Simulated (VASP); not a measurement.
Input of a VASP 6.6.1 run:

INCAR

```
SYSTEM = ZrTiO3
ALGO = Fast
EDIFF = 1E-4
EDIFFG = -0.08
ENCUT = 520
GGA = PE
IBRION = 2
ISIF = 3
ISMEAR = 0
LASPH = .True.
LCHARG = .False.
LREAL = Auto
LWAVE = .False.
NELM = 60
NSW = 24
PREC = Normal
SIGMA = 0.15
```

KPOINTS

```
k-points
0
Gamma
  3 3 4
  0 0 0
```

The input POSCAR:

```
ZrTiO3
1.0
    5.0885357500      0.0000000000      0.0000000000
    0.0000000000      5.0885357500      0.0000000000
    0.0000000000      0.0000000000      3.7424281300
Zr Ti O
2 2 6
Direct
    0.5000000000      0.5000000000      0.5000000000
    0.0000000000      0.0000000000      0.5000000000
    0.5000000000      0.0000000000      0.0000000000
    0.0000000000      0.5000000000      0.0000000000
    0.2650179900      0.7650179900      0.0000000000
    0.7349820100      0.2349820100      0.0000000000
    0.2349820100      0.2650179900      0.0000000000
    0.7650179900      0.7349820100      0.0000000000
    0.0000000000      0.5000000000      0.5000000000
    0.5000000000      0.0000000000      0.5000000000
```

Potentials or basis: VASP PAW PBE potentials, release 64 (Zr_sv, Ti_sv, O).

Run with:

```sh
$ cat potpaw_PBE.64/Zr_sv/POTCAR potpaw_PBE.64/Ti_sv/POTCAR potpaw_PBE.64/O/POTCAR > POTCAR
$ mpirun -np 1 vasp_std > vasp.out
```

(1) Predict the relaxed volume.

(2) Estimate the relaxed cell.

Results:

(1) 11.33 Å³/atom.

(2) a = 5.410 Å, b = 5.410 Å, c = 3.871 Å, α = 90.00°, β = 90.00°, γ = 90.00°.

Caveat: the k mesh is coarse (spacing up to 0.42 Å⁻¹), so the values aren't converged; the volume moved by over 15 % at a fixed basis, so the end points are rough.

Run time: the PBE cell relaxation behind this (10 atoms in its input) took 5.4 min of wall time on one MPI rank of Intel Xeon Platinum 8375C (Ice Lake). The host was shared with other jobs.
